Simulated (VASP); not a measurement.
# SnS2: G0W0 gap of a sheet against vacuum, part 4 of 5

How does the G0W0 gap of a single sheet of SnS2 depend on the vacuum between its repeats?

VASP 6.6.1, plane waves and PAW; the level of theory is named at each step.

So far, quasiparticle gap on the mesh (eV): step 5 (G0W0, box 11 Å, bands in the sums 248) 2.68. Also gap on the k-mesh (eV): step 4 (empty bands, box 11 Å) 1.57.

### 8. G0W0, box 12.5 Å, bands in the sums 280, height 12.5

This step: G0W0 on PBE; plane waves and PAW (Sn_d_GW, S_GW) (VASP 6.6.1).

G0W0 in the taller cell, at the same response cutoff, frequencies and mesh.

INCAR

```
SYSTEM = SnS2
PREC = Accurate
ENCUT = 300
ISMEAR = 0
SIGMA = 0.01
LREAL = .FALSE.
GGA = PE
NBANDS = 280
ALGO = EVGW0
NELMGW = 1
ENCUTGW = 90
NOMEGA = 48
PRECFOCK = Fast
NBANDSGW = 24
LWAVE = .FALSE.
LCHARG = .FALSE.
```

POSCAR

```
SnS2
1.0
    3.6225534800      0.0000000000      0.0000000000
   -1.8112767400      3.1372233402      0.0000000000
    0.0000000000      0.0000000000     12.5000000000
Sn S
1 2
Direct
    0.0000000000      0.0000000000      0.5000000000
    0.3333333333      0.6666666667      0.6203870263
    0.6666666667      0.3333333333      0.3796129737
```

KPOINTS

```
Automatic mesh
0
Gamma
9 9 1
0 0 0
```

PAW data sets: Sn_d_GW and S_GW (PBE family, release 64).

The run is started by

```sh
$ mpirun -np 8 vasp_std
```

Log:

```text
[banner, memory and clock lines left out]
running    8 mpi-ranks, on    1 nodes
[...]
[... a notice as in an earlier step ...]

 [... a notice as in an earlier step ...]

 LDA part: xc-table for (Slater+PW92), standard interpolation
 found WAVECAR, reading the header
 POSCAR, INCAR and KPOINTS ok, starting setup
[...]
reading WAVECAR
 the WAVECAR file was read successfully
 initial charge from wavefunction
 available memory per node:     97.37 GB, setting MAXMEM to     99707

 The Fermi energy was updated, please check that it is located mid-gap
 values below the HOMO (VB) or above the LUMO (CB) will cause erroneous energies
 E-fermi :  -0.9398

 calculate exact exchange contribution
 the WAVEDER file was read successfully
energies w=
    0.000    0.000    0.656    0.000    1.309    0.000    1.957    0.000
    2.598    0.000    3.230    0.000    3.852    0.000    4.463    0.000
    5.063    0.000    5.652    0.000    6.230    0.000    6.799    0.000
[...]
total number of BLAS operations       5646.71 Gflops
NQ=   8    0.3333    0.1111    0.0000,
|.........|.........|.........|.........|.........|.........|.........|.........
 performed      11068000 updates of chi_q(r,r)
 total number of BLAS operations       6667.44 Gflops
NQ=   9    0.4444    0.1111    0.0000,
|.........|.........|.........|.........|.........|.........|.........|.........
 performed      12477000 updates of chi_q(r,r)
 total number of BLAS operations       7526.11 Gflops
NQ=  10    0.2222    0.2222    0.0000,
|.........|.........|.........|.........|.........|.........|.........|.........
 performed      13886000 updates of chi_q(r,r)
 total number of BLAS operations       8416.17 Gflops
NQ=  11    0.3333    0.2222    0.0000,
|.........|.........|.........|.........|.........|.........|.........|.........
 performed      15536000 updates of chi_q(r,r)
 total number of BLAS operations       9422.27 Gflops
NQ=  12    0.3333    0.3333    0.0000,
|.........|.........|.........|.........|.........|.........|.........|.........
 performed      16407000 updates of chi_q(r,r)
 total number of BLAS operations       9919.25 Gflops
 resolving degeneracies of screened two electron integrals

 calculate QP shifts <psi_nk| G(iteration)W_0 |psi_nk>: iteration 1
 entering main loop
```

It took 6.7 min on 8 MPI ranks of AMD EPYC 7R43, shared host; peak memory 2.6 GiB; 53 min of CPU time.

OUTCAR, selected parts (step 8):

```text
 QP shifts <psi_nk| G(iteration)W_0 |psi_nk>: iteration 1
 for sc-GW calculations column KS-energies equals QP-energies in previous step
 and V_xc(KS)=  KS-energies - (<T + V_ion + V_H > + <T+V_H+V_ion>^1  + <V_x>^1)
 k-point   1 :       0.0000    0.0000    0.0000
  band No.  KS-energies  QP-energies   sigma(KS)   V_xc(KS)     V^pw_x(r,r')   Z            occupation Imag(sigma)
    ...
     10      -2.1766      -2.7459     -14.0792     -13.3086     -15.8256       0.7388       2.0000       0.0958
     11      -2.1766      -2.7459     -14.0792     -13.3086     -15.8256       0.7388       2.0000       0.0958
     12      -1.7948      -2.3149     -14.1631     -13.4591     -15.7302       0.7387       2.0000       0.0862
     13      -1.7948      -2.3149     -14.1631     -13.4591     -15.7302       0.7387       2.0000       0.0862
     14       0.7806       1.4301     -11.0446     -11.8771      -8.1064       0.7802       0.0000      -0.0566
     15       2.2161       2.7899      -9.7549     -10.4791      -6.1450       0.7923       0.0000      -0.0807
     16       3.8006       4.5574     -10.3967     -11.3757      -6.3060       0.7731       0.0000      -0.1384
     17       3.8006       4.5574     -10.3967     -11.3757      -6.3060       0.7731       0.0000      -0.1384
    ...

[... 1 part as in an earlier step ...]

[... 2 further parts left out ...]
[key lines of the parts left out:]
E-fermi :  -0.9398
```

The gap is now 2.724 eV, +45 meV against the lowest cell. Of the change against the lowest cell, +0 meV is already in the starting gap. The sheet keeps a typed, unrelaxed lattice constant, and the Coulomb interaction between its repeats isn't cut. Spin-orbit coupling is left out.

### 9. Ground state with more vacuum, box 14 Å, height 14

This step: PBE; plane waves and PAW (Sn_d_GW, S_GW) (VASP 6.6.1).

The cell is made 14 Å high around the same sheet, and the chain is run again; the band count grows with the volume, so that the sums reach the same energy.

INCAR

```
SYSTEM = SnS2
PREC = Accurate
ENCUT = 300
EDIFF = 1E-08
NELM = 100
ISMEAR = 0
SIGMA = 0.01
LREAL = .FALSE.
ALGO = Normal
GGA = PE
NBANDS = 19
LORBIT = 11
LWAVE = .TRUE.
LCHARG = .FALSE.
KPAR = 8
```

POSCAR

```
SnS2
1.0
    3.6225534800      0.0000000000      0.0000000000
   -1.8112767400      3.1372233402      0.0000000000
    0.0000000000      0.0000000000     14.0000000000
Sn S
1 2
Direct
    0.0000000000      0.0000000000      0.5000000000
    0.3333333333      0.6666666667      0.6074884164
    0.6666666667      0.3333333333      0.3925115836
```

KPOINTS is that of step 8.

The run is started by

```sh
$ mpirun -np 8 vasp_std
```

Log:

```text
[... set-up lines as in an earlier step ...]
 entering main loop
       N       E                     dE             d eps       ncg     rms          rms(c)
DAV:   1     0.212520217946E+03    0.21252E+03   -0.83108E+03   558   0.272E+03
DAV:   2     0.172083376428E+02   -0.19531E+03   -0.18861E+03   784   0.668E+02
DAV:   3    -0.116753501658E+02   -0.28884E+02   -0.28451E+02   768   0.148E+02
DAV:   4    -0.133072356788E+02   -0.16319E+01   -0.16294E+01   680   0.270E+01
[...]
DAV:  18    -0.131445422379E+02   -0.40177E-06   -0.16776E-08   562   0.183E-03    0.133E-04
DAV:  19    -0.131445424753E+02   -0.23741E-06   -0.15244E-08   470   0.767E-04    0.419E-05
DAV:  20    -0.131445424755E+02   -0.15280E-09   -0.11464E-09   480   0.666E-04
   1 F= -.13144542E+02 E0= -.13144542E+02  d E =-.111122E-54
 writing wavefunctions
```

Run time: 9.2 s. Hardware: 8 MPI ranks; peak memory 1.3 GiB; 68 s of CPU time.

OUTCAR, selected parts (step 9):

```text
  Total        1.1767473      1.1767473     -0.2562637     -0.0000000      0.0000000      0.0000000
  in kB       11.8496493     11.8496493     -2.5805327     -0.0000000      0.0000000      0.0000000
  external PRESSURE =       7.0395886 kB  Pullay stress =       0.0000000 kB

 POSITION                                       TOTAL-FORCE (eV/Angst)
 -----------------------------------------------------------------------------------
      0.00000      0.00000      7.00000         0.000000      0.000000      0.000000
     -0.00000      2.09148      8.50484        -0.000000     -0.000000      0.012125
      1.81128      1.04574      5.49516         0.000000      0.000000     -0.012125
 -----------------------------------------------------------------------------------
    total drift:                                0.000000     -0.000000      0.000000

  FREE ENERGIE OF THE ION-ELECTRON SYSTEM (eV)
  ---------------------------------------------------
  free  energy   TOTEN  =       -13.1445424755 eV

  energy  without entropy=      -13.1445424755  energy(sigma->0) =      -13.14454248

[... 1 part as in an earlier step ...]

[... 2 further parts left out ...]
[key lines of the parts left out:]
E-fermi :  -2.1465
```

### 10. Empty bands, box 14 Å, height 14

The empty bands are made again, for the run that follows.

INCAR

```
SYSTEM = SnS2
PREC = Accurate
ENCUT = 300
ISMEAR = 0
SIGMA = 0.01
LREAL = .FALSE.
GGA = PE
NBANDS = 312
ALGO = Exact
NELM = 1
LWAVE = .TRUE.
LCHARG = .FALSE.
LOPTICS = .TRUE.
NEDOS = 1000
CSHIFT = 0.1
```

POSCAR is that of step 9.

KPOINTS is that of step 9.

The run is started by

```sh
$ mpirun -np 8 vasp_std
```

Log:

```text
[banner, memory and clock lines left out]
running    8 mpi-ranks, on    1 nodes
[...]
[... a notice as in an earlier step ...]

 LDA part: xc-table for (Slater+PW92), standard interpolation
 found WAVECAR, reading the header
  number of bands has changed, file:    19 present:   312
  trying to continue reading WAVECAR, but it might fail
 POSCAR, INCAR and KPOINTS ok, starting setup
[...]
reading WAVECAR
 random initialization beyond band           19
 the WAVECAR file was read successfully
 initial charge from wavefunction
 entering main loop
       N       E                     dE             d eps       ncg     rms          rms(c)
DIA:   1    -0.131445424822E+02   -0.13145E+02    0.00000E+00     0   0.000E+00
   1 F= -.13144542E+02 E0= -.13144542E+02  d E =-.213185E-41
 writing wavefunctions
 optical routines
 imaginary and real dielectric function
 recalculating local potential from charge density
 direction            1
 direction            2
 direction            3
```

Wall time 55 s (8 MPI ranks); peak memory 2 GiB; 7.2 min of CPU time.

From OUTCAR (step 10):

```text
  Total        1.1766967      1.1766967     -0.2565240      0.0000000      0.0000000     -0.0000000
  in kB       11.8491397     11.8491397     -2.5831544      0.0000000      0.0000000     -0.0000000
  external PRESSURE =       7.0383750 kB  Pullay stress =       0.0000000 kB

 POSITION                                       TOTAL-FORCE (eV/Angst)
 -----------------------------------------------------------------------------------
      0.00000      0.00000      7.00000        -0.000000      0.000000      0.000000
     -0.00000      2.09148      8.50484         0.000000     -0.000000      0.012117
      1.81128      1.04574      5.49516        -0.000000      0.000000     -0.012117
 -----------------------------------------------------------------------------------
    total drift:                                0.000000      0.000000      0.000000

  FREE ENERGIE OF THE ION-ELECTRON SYSTEM (eV)
  ---------------------------------------------------
  free  energy   TOTEN  =       -13.1445424822 eV

  energy  without entropy=      -13.1445424822  energy(sigma->0) =      -13.14454248

[... 1 part as in an earlier step ...]

[... 2 further parts left out ...]
[key lines of the parts left out:]
E-fermi :  -2.1615
```

WAVECAR now holds 312 bands for 26 electrons.

### 11. G0W0, box 14 Å, bands in the sums 312, height 14

This step: G0W0 on PBE; plane waves and PAW (Sn_d_GW, S_GW) (VASP 6.6.1).

INCAR

```
SYSTEM = SnS2
PREC = Accurate
ENCUT = 300
ISMEAR = 0
SIGMA = 0.01
LREAL = .FALSE.
GGA = PE
NBANDS = 312
ALGO = EVGW0
NELMGW = 1
ENCUTGW = 90
NOMEGA = 48
PRECFOCK = Fast
NBANDSGW = 24
LWAVE = .FALSE.
LCHARG = .FALSE.
```

POSCAR is that of step 10.

KPOINTS is that of step 10.

The run is started by

```sh
$ mpirun -np 8 vasp_std
```

Log:

```text
[banner, memory and clock lines left out]
running    8 mpi-ranks, on    1 nodes
[...]
[... a notice as in an earlier step ...]

 [... a notice as in an earlier step ...]

 LDA part: xc-table for (Slater+PW92), standard interpolation
 found WAVECAR, reading the header
 POSCAR, INCAR and KPOINTS ok, starting setup
[...]
reading WAVECAR
 the WAVECAR file was read successfully
 initial charge from wavefunction
 available memory per node:     98.46 GB, setting MAXMEM to    100827

 The Fermi energy was updated, please check that it is located mid-gap
 values below the HOMO (VB) or above the LUMO (CB) will cause erroneous energies
 E-fermi :  -1.4685

 calculate exact exchange contribution
 the WAVEDER file was read successfully
energies w=
    0.000    0.000    0.654    0.000    1.306    0.000    1.952    0.000
    2.592    0.000    3.223    0.000    3.843    0.000    4.453    0.000
    5.052    0.000    5.639    0.000    6.217    0.000    6.785    0.000
[...]
total number of BLAS operations       7887.90 Gflops
NQ=   8    0.3333    0.1111    0.0000,
|.........|.........|.........|.........|.........|.........|.........|.........
 performed      12358000 updates of chi_q(r,r)
 total number of BLAS operations       9304.60 Gflops
NQ=   9    0.4444    0.1111    0.0000,
|.........|.........|.........|.........|.........|.........|.........|.........
 performed      13931000 updates of chi_q(r,r)
 total number of BLAS operations      10529.72 Gflops
NQ=  10    0.2222    0.2222    0.0000,
|.........|.........|.........|.........|.........|.........|.........|.........
 performed      15504000 updates of chi_q(r,r)
 total number of BLAS operations      11747.00 Gflops
NQ=  11    0.3333    0.2222    0.0000,
|.........|.........|.........|.........|.........|.........|.........|.........
 performed      17346000 updates of chi_q(r,r)
 total number of BLAS operations      13145.49 Gflops
NQ=  12    0.3333    0.3333    0.0000,
|.........|.........|.........|.........|.........|.........|.........|.........
 performed      18320000 updates of chi_q(r,r)
 total number of BLAS operations      13889.58 Gflops
 resolving degeneracies of screened two electron integrals

 calculate QP shifts <psi_nk| G(iteration)W_0 |psi_nk>: iteration 1
 entering main loop
```

The job ended after 7.5 min (8 MPI ranks; peak memory 3 GiB).

OUTCAR, selected parts (step 11):

```text
 QP shifts <psi_nk| G(iteration)W_0 |psi_nk>: iteration 1
 for sc-GW calculations column KS-energies equals QP-energies in previous step
 and V_xc(KS)=  KS-energies - (<T + V_ion + V_H > + <T+V_H+V_ion>^1  + <V_x>^1)
 k-point   1 :       0.0000    0.0000    0.0000
  band No.  KS-energies  QP-energies   sigma(KS)   V_xc(KS)     V^pw_x(r,r')   Z            occupation Imag(sigma)
    ...
     10      -2.7051      -3.2958     -14.1095     -13.3086     -15.8377       0.7374       2.0000       0.0974
     11      -2.7051      -3.2958     -14.1095     -13.3086     -15.8377       0.7374       2.0000       0.0974
     12      -2.3232      -2.8635     -14.1921     -13.4589     -15.7423       0.7370       2.0000       0.0874
     13      -2.3232      -2.8635     -14.1921     -13.4589     -15.7423       0.7370       2.0000       0.0874
     14       0.2539       0.9196     -11.0403     -11.8954      -8.1068       0.7785       0.0000      -0.0584
     15       1.6875       2.2768      -9.7321     -10.4779      -6.1289       0.7902       0.0000      -0.0825
     16       3.2725       4.0423     -10.3783     -11.3753      -6.3013       0.7720       0.0000      -0.1402
     17       3.2725       4.0423     -10.3783     -11.3753      -6.3013       0.7720       0.0000      -0.1402
    ...

[... 1 part as in an earlier step ...]

[... 2 further parts left out ...]
[key lines of the parts left out:]
E-fermi :  -1.4685
```

The gap is now 2.757 eV, +79 meV against the lowest cell. Of the change against the lowest cell, +0 meV is already in the starting gap. The sheet keeps a typed, unrelaxed lattice constant, and the Coulomb interaction between its repeats isn't cut. Spin-orbit coupling is left out.

### 12. Ground state with more vacuum, box 18 Å, height 18

This step: PBE; plane waves and PAW (Sn_d_GW, S_GW) (VASP 6.6.1).

The cell is made 18 Å high around the same sheet, and the chain is run again; the band count grows with the volume, so that the sums reach the same energy.

INCAR

```
SYSTEM = SnS2
PREC = Accurate
ENCUT = 300
EDIFF = 1E-08
NELM = 100
ISMEAR = 0
SIGMA = 0.01
LREAL = .FALSE.
ALGO = Normal
GGA = PE
NBANDS = 19
LORBIT = 11
LWAVE = .TRUE.
LCHARG = .FALSE.
KPAR = 8
```

POSCAR

```
SnS2
1.0
    3.6225534800      0.0000000000      0.0000000000
   -1.8112767400      3.1372233402      0.0000000000
    0.0000000000      0.0000000000     18.0000000000
Sn S
1 2
Direct
    0.0000000000      0.0000000000      0.5000000000
    0.3333333333      0.6666666667      0.5836021016
    0.6666666667      0.3333333333      0.4163978984
```

KPOINTS is that of step 11.

The run is started by

```sh
$ mpirun -np 8 vasp_std
```

Log:

```text
[... set-up lines as in an earlier step ...]
 entering main loop
       N       E                     dE             d eps       ncg     rms          rms(c)
DAV:   1     0.219610992470E+03    0.21961E+03   -0.82150E+03   570   0.221E+03
DAV:   2     0.200206848527E+02   -0.19959E+03   -0.19143E+03   800   0.612E+02
DAV:   3    -0.119254037813E+02   -0.31946E+02   -0.31507E+02   744   0.152E+02
DAV:   4    -0.134313323193E+02   -0.15059E+01   -0.15035E+01   672   0.266E+01
[...]
DAV:  20    -0.131453977499E+02   -0.34919E-06   -0.87497E-09   536   0.120E-03    0.732E-05
DAV:  21    -0.131453979097E+02   -0.15979E-06   -0.43563E-09   460   0.734E-04    0.425E-05
DAV:  22    -0.131453979164E+02   -0.66884E-08   -0.49214E-10   520   0.485E-04
   1 F= -.13145398E+02 E0= -.13145398E+02  d E =-.152397E-14
 writing wavefunctions
```

Elapsed: 13 s, on 8 MPI ranks; peak memory 1.6 GiB.

Parts of OUTCAR (step 12):

```text
  Total        1.1750407      1.1750407     -0.2652956      0.0000000      0.0000000     -0.0000000
  in kB        9.2030279      9.2030279     -2.0778195      0.0000000      0.0000000     -0.0000000
  external PRESSURE =       5.4427455 kB  Pullay stress =       0.0000000 kB

 POSITION                                       TOTAL-FORCE (eV/Angst)
 -----------------------------------------------------------------------------------
      0.00000      0.00000      9.00000         0.000000      0.000000      0.000000
     -0.00000      2.09148     10.50484         0.000000     -0.000000      0.012136
      1.81128      1.04574      7.49516        -0.000000      0.000000     -0.012136
 -----------------------------------------------------------------------------------
    total drift:                               -0.000000     -0.000000      0.000000

  FREE ENERGIE OF THE ION-ELECTRON SYSTEM (eV)
  ---------------------------------------------------
  free  energy   TOTEN  =       -13.1453979164 eV

  energy  without entropy=      -13.1453979164  energy(sigma->0) =      -13.14539792

[... 1 part as in an earlier step ...]

[... 2 further parts left out ...]
[key lines of the parts left out:]
E-fermi :  -3.1825
```

### 13. Empty bands, box 18 Å, height 18

The empty bands are made again, for the run that follows.

INCAR

```
SYSTEM = SnS2
PREC = Accurate
ENCUT = 300
ISMEAR = 0
SIGMA = 0.01
LREAL = .FALSE.
GGA = PE
NBANDS = 400
ALGO = Exact
NELM = 1
LWAVE = .TRUE.
LCHARG = .FALSE.
LOPTICS = .TRUE.
NEDOS = 1000
CSHIFT = 0.1
```

POSCAR is that of step 12.

KPOINTS is that of step 12.

The run is started by

```sh
$ mpirun -np 8 vasp_std
```

Log:

```text
[banner, memory and clock lines left out]
running    8 mpi-ranks, on    1 nodes
[...]
[... a notice as in an earlier step ...]

 LDA part: xc-table for (Slater+PW92), standard interpolation
 found WAVECAR, reading the header
  number of bands has changed, file:    19 present:   400
  trying to continue reading WAVECAR, but it might fail
 POSCAR, INCAR and KPOINTS ok, starting setup
[...]
reading WAVECAR
 random initialization beyond band           19
 the WAVECAR file was read successfully
 initial charge from wavefunction
 entering main loop
       N       E                     dE             d eps       ncg     rms          rms(c)
DIA:   1    -0.131453979257E+02   -0.13145E+02    0.00000E+00     0   0.000E+00
   1 F= -.13145398E+02 E0= -.13145398E+02  d E =-.262968E-12
 writing wavefunctions
 optical routines
 imaginary and real dielectric function
 recalculating local potential from charge density
 direction            1
 direction            2
 direction            3
```

Wall time 95 s (8 MPI ranks); peak memory 2.8 GiB.

From OUTCAR (step 13):

```text
  Total        1.1746573      1.1746573     -0.2656630     -0.0000000      0.0000000     -0.0000000
  in kB        9.2000252      9.2000252     -2.0806976     -0.0000000      0.0000000     -0.0000000
  external PRESSURE =       5.4397843 kB  Pullay stress =       0.0000000 kB

 POSITION                                       TOTAL-FORCE (eV/Angst)
 -----------------------------------------------------------------------------------
      0.00000      0.00000      9.00000        -0.000000      0.000000      0.000000
     -0.00000      2.09148     10.50484        -0.000000      0.000000      0.012134
      1.81128      1.04574      7.49516         0.000000     -0.000000     -0.012134
 -----------------------------------------------------------------------------------
    total drift:                               -0.000000     -0.000000      0.000000

  FREE ENERGIE OF THE ION-ELECTRON SYSTEM (eV)
  ---------------------------------------------------
  free  energy   TOTEN  =       -13.1453979257 eV

  energy  without entropy=      -13.1453979257  energy(sigma->0) =      -13.14539793

[... 1 part as in an earlier step ...]

[... 2 further parts left out ...]
[key lines of the parts left out:]
E-fermi :  -3.1878
```

WAVECAR now holds 400 bands for 26 electrons.

[end of part 4 of 5]

[Lines on the potential files, build, host, timing and source positions are cut from VASP's logs without a mark.]

[Logs are printed without paths, hosts, clocks, repeated set-up lines and the standing remarks that a program may print on its own settings, such as how far it seeks lower states.]

[Hosts, paths, dates, database ids (printed as entryN), source tags and the programs' standing remarks are cut or masked in the printed files.]

[Pressures printed for these runs are not shown converged in the cutoff: they can be off by several GPa and have the wrong sign.]

[In band tables of VASP the shares of atoms and orbitals are scaled to a sum of 1 inside the atoms' spheres.]
